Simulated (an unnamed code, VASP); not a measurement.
# TiTe2 (1T TiTe2 monolayer): VASP beside the unnamed code

Aim: how closely do two programs agree when they are given the same cell, functional and k mesh? Of the first pair: The structure shown is the start of the unnamed-code relaxation below; VASP solves that cell, so the two are compared at the walk's first step.

Method: plane waves, with VASP 6.6.1 beside it; PBE, in the unnamed code.

**1. Set-up**

The cell holds 3 atoms: 1 Ti and 2 Te. Cell: a = 4.089 Å, b = 4.089 Å, c = 16.440 Å, α = 90.0°, β = 90.0°, γ = 120.0°. As first built, before any earlier steps moved the atoms or strained the cell (in the runner's words): own sheet built from covalent radii; start for a relaxation. Vacuum lies along c.

**2. The unnamed code: relaxation, PBE**

The unnamed code runs on its default PAW (the set named soft_2) files.

The two programs are compared at the cell with which this relaxation starts, whose forces are those of its first step.

File input.yaml:

```yaml
crystal:
  lattice:
    - [4.08856, 0.0, 0.0]
    - [-2.04428, 3.540797, 0.0]
    - [0.0, 0.0, 16.44]
  atoms:
    - { symbol: Ti, position: [0.0, 0.0, 0.5] }
    - { symbol: Te, position: [0.33333333, 0.66666667, 0.60459154] }
    - { symbol: Te, position: [0.66666667, 0.33333333, 0.39540846] }
kpoints:
  mp_grid: { grid: [5, 5, 1] }
scf:
  occupations: { method: fermi_dirac, width: 0.05 }
  max_iter: 100
hamiltonian:
  xc: pbe
relax:
  adjacent_minimum: "off"
  f_tol: 0.05
  max_steps: 40
  cell: { fix: [c, alpha, beta] }
```

Started as:

```sh
$ dft run input.yaml --threads 4 --pin off --max-ram 10240MiB --backend cpu --events-out ev --progress --plain --runs-dir out
```

Numbers of over 12 decimals in the logs are rounded to 6 here.

Output:

```text
Engine: dft, aarch64-unknown-linux-gnu
Pseudopotentials: kind: paw
Pseudopotential: Ti, paw, valence charge 12, recommended cutoff 420 eV (normal), Ti.paw
Pseudopotential: Te, paw, valence charge 16, recommended cutoff 420 eV (normal), Te.paw
Functional definition: PBE
  parameter kappa = 0.804
  parameter beta = 0.066725
  exchange = pbe_x(kappa = kappa, mu = beta*pi^2/3)
  correlation = pbe_c(beta = beta)
Crystal: 3 atoms, lattice volume = 237.998 Å³
Basis set: ecut = 420 eV, 4639 PW (Γ), exchange–correlation on 60×60×240 points (8 copies of the dense FFT grid, shifted against one another)
Bands: 27, of which v1, the nominal top of the filled ones, is band 22 counted from 1 (21 counted from 0)
Symmetry: 12 space group operations
Space group: P-3m1 (ITA 164), of the structure as read, at distance tolerance 6.2e-5 Å
k-points: 5 of 25
Non-local potential: Ti, projectors of the file, l = 0: 3, l = 1: 2, l = 2: 3, l = 3: 1
Non-local potential: Te, projectors of the file, l = 0: 2, l = 1: 2, l = 2: 2, l = 3: 2
PAW form: soft (Blöchl's): semilocal exchange-correlation on the pseudo side does not see the compensation charge
PAW one-centre angular grid: Ti, 590 points (default); XC on 64 Gauss nodes
PAW one-centre angular grid: Te, 590 points (default); XC on 64 Gauss nodes
Initial density: superposition of atomic densities (neutral atoms: chi_scale 0, normalization atom), corrected by the library's trained network
Initial wavefunctions: pseudopotential atomic-orbital guess
Functional: x = pbe(κ = 0.804, μ = 0.219515), c = pbe(β = 0.066725)
SCF iter   1: F=—  HF=-16461.248594 eV  |F-HF|=—  |Δ(HF+E_count)|=         —  Δρ=1.38e-3  dr2=5.46e-3  ethr=1.77e-3  ⟨swp⟩=7.4  Hψ=644  notcnv=0
preconditioner: auto → LDOS  [insulator: Δε(μ)=0.590 eV  Ē_g=5.398 eV  σ=0.050 eV  W_gap=0.68  n_scr=40 (ndim 8)  ℏωp=9.6 eV  f_vac=0.575  D(μ)=2.23/eV (n_scr^D=6)  ε∞_Penn≈4.2  β→1.0]
SCF iter   2: F=—  HF=-16461.249933 eV  |F-HF|=—  |Δ(HF+E_count)|=   1.34e-3  Δρ=7.32e-4  dr2=2.26e-3  ethr=1.24e-5  ⟨swp⟩=2.4  Hψ=319  notcnv=0
SCF iter   3: F=—  HF=-16461.249938 eV  |F-HF|=—  |Δ(HF+E_count)|=   4.58e-6  Δρ=5.87e-4  dr2=1.71e-3  ethr=5.13e-6  ⟨swp⟩=3.0  Hψ=259  notcnv=0
SCF iter   4: F=—  HF=-16461.249812 eV  |F-HF|=—  |Δ(HF+E_count)|=   1.26e-4  Δρ=2.59e-4  dr2=3.33e-4  ethr=3.89e-6  ⟨swp⟩=1.0  Hψ=135  notcnv=0
SCF iter   5: F=—  HF=-16461.249775 eV  |F-HF|=—  |Δ(HF+E_count)|=   3.68e-5  Δρ=6.57e-5  dr2=1.95e-5  ethr=7.58e-7  ⟨swp⟩=1.0  Hψ=135  notcnv=0
SCF iter   6: F=—  HF=-16461.249781 eV  |F-HF|=—  |Δ(HF+E_count)|=   5.99e-6  Δρ=6.99e-6  dr2=2.29e-7  ethr=4.43e-8  ⟨swp⟩=2.0  Hψ=166  notcnv=0
SCF iter   7: F=-16461.249781 eV  HF=-16461.249781 eV  |F-HF|=9.47e-9  |Δ(HF+E_count)|=   7.43e-8  Δρ=2.06e-6  dr2=2.02e-8  ethr=2.27e-10  ⟨swp⟩=5.0  Hψ=456  notcnv=0
SCF 1 converged in 7 iterations: F = -16461.249781 eV  dr2 = 2.02e-8
  greatest PAW one-centre occupation: 0.999 electrons in one spin orbital (limit 2), on the Ti atom at site 0 (counted from 0), in its partial waves of l = 0
relax step   1: F+E_penalty+E_count = -16461.24978119 eV  Δ(F+E_penalty+E_count) = +0.000e0 eV  max|allowed force component| = 7.800e-1 eV/Å  Δτ_max = 0.0000 Å  P = -2.702 GPa  Ω = 237.998 Å³  fix = [c, alpha, beta]  reactions: c -1.806 GPa  (7 SCF iters, dr2 threshold 1.00e-7 eV, accepted)
[...]
relax step   3: F+E_penalty+E_count = -16461.62162145 eV  Δ(F+E_penalty+E_count) = -9.101e-2 eV  max|allowed force component| = 1.561e-1 eV/Å  Δτ_max = 0.1769 Å  P = +0.104 GPa  Ω = 197.091 Å³  energy of the carried Pulay correction = +1.957e-3 eV  fix = [c, alpha, beta]  reactions: c -0.450 GPa  (6 SCF iters, dr2 threshold 3.00e-7 eV, accepted)
[...]
relax step   4: F+E_penalty+E_count = -16461.63705730 eV  Δ(F+E_penalty+E_count) = -1.544e-2 eV  max|allowed force component| = 4.590e-2 eV/Å  Δτ_max = 0.0421 Å  P = -0.099 GPa  Ω = 203.772 Å³  energy of the carried Pulay correction = +1.613e-3 eV  fix = [c, alpha, beta]  reactions: c -0.125 GPa  (6 SCF iters, dr2 threshold 3.00e-7 eV, accepted)
[...]
relax step   5: F+E_penalty+E_count = -16461.63733879 eV  Δ(F+E_penalty+E_count) = -2.815e-4 eV  max|allowed force component| = 1.050e-2 eV/Å  Δτ_max = 0.0055 Å  P = +0.019 GPa  Ω = 203.452 Å³  energy of the carried Pulay correction = +1.629e-3 eV  fix = [c, alpha, beta]  reactions: c +0.028 GPa  (6 SCF iters, dr2 threshold 1.81e-8 eV, accepted)
[...]
relax step   6: F+E_penalty+E_count = -16461.63565353 eV  Δ(F+E_penalty+E_count) = +1.685e-3 eV  max|allowed force component| = 1.093e-2 eV/Å  Δτ_max = 0.0000 Å  P = +0.019 GPa  Ω = 203.452 Å³  fix = [c, alpha, beta]  reactions: c +0.030 GPa  stress off target by 1.31e-2 GPa on what of the cell is left free  SCF on the basis re-selected at this cell (its energy is not comparable with the rows above)  (7 SCF iters)
basis re-selected at this cell: Δ(F+E_penalty+E_count) = +1.685e-3 eV, ΔP = -0.000 GPa vs the last step (what re-selecting the basis moved, of the pressure what is left beyond the Pulay correction that the steps carried, after the strain that the cell walked since its last selection, with what the two solves' SCF thresholds leave and, on support functions, any second-order correction that the steps lacked; it is no measure of the basis error at this ecutwfc). The dense FFT grid was sized anew with the basis: this SCF ran on 27×27×120 points, the steps before it on 30×30×120, so part of this shift can come from that change (see relax.cell in the input reference). [rest of the remark cut]
SCF converged after 7 iterations
Free energy (F): -16461.635654 eV
Harris-Foulkes:  -16461.635654 eV  (|F-HF|=2.18e-11)
Internal energy: -16461.619145 eV  (E = F + TS)
E sigma→0 (E₀):  -16461.627399 eV
Entropy (-TS):   -0.016508 eV (-5.503 meV/atom)
Fermi energy:    0.972150 eV
--- Per-component energies (eV) ---
  E_band       = -1067.623305
  E_kinetic    = 631.959470
  E_local      = -20790.105019  (includes V_loc(G=0)·N_el)
  E_nonlocal   = -612.151295
  E_hartree    = 10481.764117
  E_xc         = -345.853331
  E_vxc        = -329.920349  (∫ρ·V_xc dr)
  E_paw        = -10372.405295  (= ΣΔE_a)
  E_vpaw       = -930.934208  (= ΣTr[D̂ρ^β])
  E_aug_tail   = -0.000228  (compensation charges beyond the density's cutoff)
  E_ewald      = 4545.172437
  E_smearing   = -0.016508  (= −TS)
  E_closure    = -0.000000  (closes the sum)
  Σ components = -16461.635654   (vs F -16461.635654, Δ=0.00e0)
--- Forces (eV/Å), atoms counted from 1 ---
  atom   1  Ti     0.00000000     0.00000000     0.00000000
  atom   2  Te     0.00000000    -0.00000000     0.01092680
  atom   3  Te    -0.00000000     0.00000000    -0.01092680
  max |Σ_I F_I| component: 8.41e-30 eV/Å
--- Stress (GPa, compression-positive) ---
        0.013135       0.000000      -0.000000
        0.000000       0.013135      -0.000000
       -0.000000      -0.000000       0.029718
  P = ⅓ Tr σ = 0.0187 GPa (0.187 kbar)
--- Relaxed structure (5 steps of the walk, 5 accepted, 1 SCFs on fresh bases) ---
  F+E_penalty+E_count = -16461.63565353 eV   max|allowed force component| = 1.093e-2 eV/Å   (the final SCF, on the basis selected at the relaxed cell)
  cell:  # Å, volume = 203.4515 Å³
    - [3.780195, 0, 0]
    - [-1.890098, 3.273745, 0]
    - [0, 0, 16.44]
  atoms:
    - { symbol: Ti, position: [0, 0, 0.5] }
    - { symbol: Te, position: [0.333333, 0.666667, 0.604836] }
    - { symbol: Te, position: [0.666667, 0.333333, 0.395164] }
```

Wall time 3.1 s (4 threads of Arm Neoverse V2, shared host); peak memory 0.52 GiB.

The column dr2 measures how far the density is from self-consistency, as an energy; F and HF (Harris–Foulkes) agree once it is small.

**3. VASP: single point, PBE, start cell, pair 1**

The same cell, functional, mesh and smearing now go to VASP, with its own data sets.

Lines of VASP's logs that name or quote its potential files are left out.

File INCAR:

```
SYSTEM = TiTe2
PREC = Accurate
ENCUT = 400
EDIFF = 1E-06
NELM = 120
ISMEAR = -1
SIGMA = 0.05
LREAL = .FALSE.
ALGO = Normal
GGA = PE
NBANDS = 18
LASPH = .TRUE.
LORBIT = 11
LWAVE = .FALSE.
LCHARG = .FALSE.
ISIF = 2
GGA_COMPAT = .FALSE.
```

File POSCAR:

```
TiTe2
1.0
    4.0885600000      0.0000000000      0.0000000000
   -2.0442800000      3.5407970000      0.0000000000
    0.0000000000      0.0000000000     16.4400000000
Ti Te
1 2
Direct
    0.0000000000      0.0000000000      0.5000000000
    0.3333332863      0.6666665725      0.6045915450
    0.6666667137      0.3333334275      0.3954084550
```

File KPOINTS:

```
Automatic mesh
0
Gamma
5 5 1
0 0 0
```

The projector-augmented-wave data sets are Ti_sv and Te (PBE family, release 64).

Started as:

```sh
$ mpirun -np 1 vasp_std
```

Output:

```text
[banner, memory and clock lines left out]
running    1 mpi-ranks, on    1 nodes
 distrk:  each k-point on    1 cores,    1 groups
 distr:  one band on    1 cores,    1 groups

 POSCAR found type information on POSCAR TiTe
 POSCAR found :  2 types and       3 ions
 LDA part: xc-table for (Slater+PW92), standard interpolation
 POSCAR, INCAR and KPOINTS ok, starting setup
 FFT: planning ... GRIDC
 FFT: planning ... GRID_SOFT
 FFT: planning ... GRID
 WAVECAR not read
 entering main loop
       N       E                     dE             d eps       ncg     rms          rms(c)
DAV:   1     0.123930020651E+03    0.12393E+03   -0.96227E+03   220   0.865E+02
DAV:   2    -0.355980275453E+01   -0.12749E+03   -0.12591E+03   234   0.219E+02
DAV:   3    -0.183146168892E+02   -0.14755E+02   -0.14703E+02   312   0.658E+01
DAV:   4    -0.191528236987E+02   -0.83821E+00   -0.83605E+00   256   0.140E+01
DAV:   5    -0.192305631680E+02   -0.77739E-01   -0.77714E-01   278   0.324E+00    0.114E+01
DAV:   6    -0.205689300653E+02   -0.13384E+01   -0.65983E+01   226   0.416E+01    0.249E+01
DAV:   7    -0.167129722764E+02    0.38560E+01   -0.90559E+01   240   0.465E+01    0.825E+00
DAV:   8    -0.163623667510E+02    0.35061E+00   -0.15067E+00   198   0.642E+00    0.570E+00
DAV:   9    -0.158796436292E+02    0.48272E+00   -0.55382E+00   222   0.136E+01    0.310E+00
DAV:  10    -0.158557815453E+02    0.23862E-01   -0.22493E+00   204   0.931E+00    0.199E+00
DAV:  11    -0.157951671058E+02    0.60614E-01   -0.13278E-01   208   0.259E+00    0.989E-01
DAV:  12    -0.157791044001E+02    0.16063E-01   -0.80049E-02   252   0.159E+00    0.346E-01
DAV:  13    -0.157793584823E+02   -0.25408E-03   -0.25799E-03   196   0.422E-01    0.195E-01
DAV:  14    -0.157792064761E+02    0.15201E-03   -0.15669E-03   256   0.238E-01    0.132E-01
DAV:  15    -0.157791871787E+02    0.19297E-04   -0.43966E-04   204   0.147E-01    0.799E-02
DAV:  16    -0.157791820825E+02    0.50961E-05   -0.11268E-04   224   0.380E-02    0.353E-02
DAV:  17    -0.157792356496E+02   -0.53567E-04   -0.35355E-05   204   0.425E-02    0.190E-02
DAV:  18    -0.157792838896E+02   -0.48240E-04   -0.56106E-05   238   0.412E-02    0.188E-02
DAV:  19    -0.157793250162E+02   -0.41127E-04   -0.61750E-06   228   0.222E-02    0.150E-02
DAV:  20    -0.157793720700E+02   -0.47054E-04   -0.15712E-06   184   0.685E-03    0.800E-03
DAV:  21    -0.157793852510E+02   -0.13181E-04   -0.60166E-07   166   0.334E-03    0.381E-03
DAV:  22    -0.157793889638E+02   -0.37128E-05   -0.17025E-07   134   0.160E-03    0.160E-03
DAV:  23    -0.157793898376E+02   -0.87387E-06   -0.54021E-08   120   0.105E-03
   1 F= -.15779390E+02 E0= -.15770821E+02  d E =-.171367E-01
```

(Continued in part 2 of 2.)

[Lines on the potential files, build, host, timing and source positions are cut from VASP's logs without a mark.]

[Logs are printed without paths, hosts, clocks, repeated set-up lines and the standing remarks that a program may print on its own settings, such as how far it seeks lower states.]

[Hosts, paths, dates, database ids (printed as entryN), source tags and the programs' standing remarks are cut or masked in the printed files.]

[VASP runs that did not converge can be left out without a line of their own.]
